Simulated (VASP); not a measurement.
Molecule: OC3ClH7, in a box.

```
O C Cl H
1.0
    15.18937    0.00000    0.00000
     0.00000   15.68937    0.00000
     0.00000    0.00000   16.18937
O C Cl H
1 3 1 7
Direct
  0.56470 0.62359 0.55289
  0.55469 0.55203 0.49899
  0.47407 0.49805 0.52047
  0.46818 0.41921 0.46638
  0.37218 0.35656 0.48919
  0.51209 0.65875 0.54825
  0.61537 0.51450 0.50670
  0.55164 0.57288 0.43370
  0.41396 0.53661 0.51254
  0.47765 0.47965 0.58597
  0.46389 0.43572 0.40060
  0.52505 0.37710 0.47565
```

Base run:

| Quantity | Value |
| --- | --- |
| Program | VASP 6.6.1 |
| Functional | RPBE |
| Dispersion | D3(BJ) |
| Potentials or basis | VASP PAW PBE potentials, release 64 (O, C, Cl, H) |
| Cutoff | 400 eV |
| k mesh | 1 × 1 × 1 |
| Occupations | gaussian, width 0.01 eV |
| Spin | no spin polarisation |

Its results: gap between the frontier levels 5.52 eV; largest force 0.244 eV/Å.

Q: The run is repeated on the same cell with these changes: functional from RPBE to optB86b-vdW; dispersion from D3(BJ) to none. What comes out?

A: Gap between the frontier levels 5.44 eV; largest force 0.099 eV/Å.

Several settings changed at once, so the effect can't be laid on one alone.

Caveats: the PAW data sets were made with another functional, which shifts forces and pressure a little.

Wall time of the runs with 12 atoms in the input: RPBE+D3(BJ) single point, 84 s; optB86b-vdW single point, 13 min. They ran on 4 MPI ranks of Intel Xeon 6975P-C (Granite Rapids). Launch command: `mpirun -np 4 vasp_gam > vasp.out`. This isn't a like-for-like benchmark. The hosts were shared with other jobs, which can slow a run.
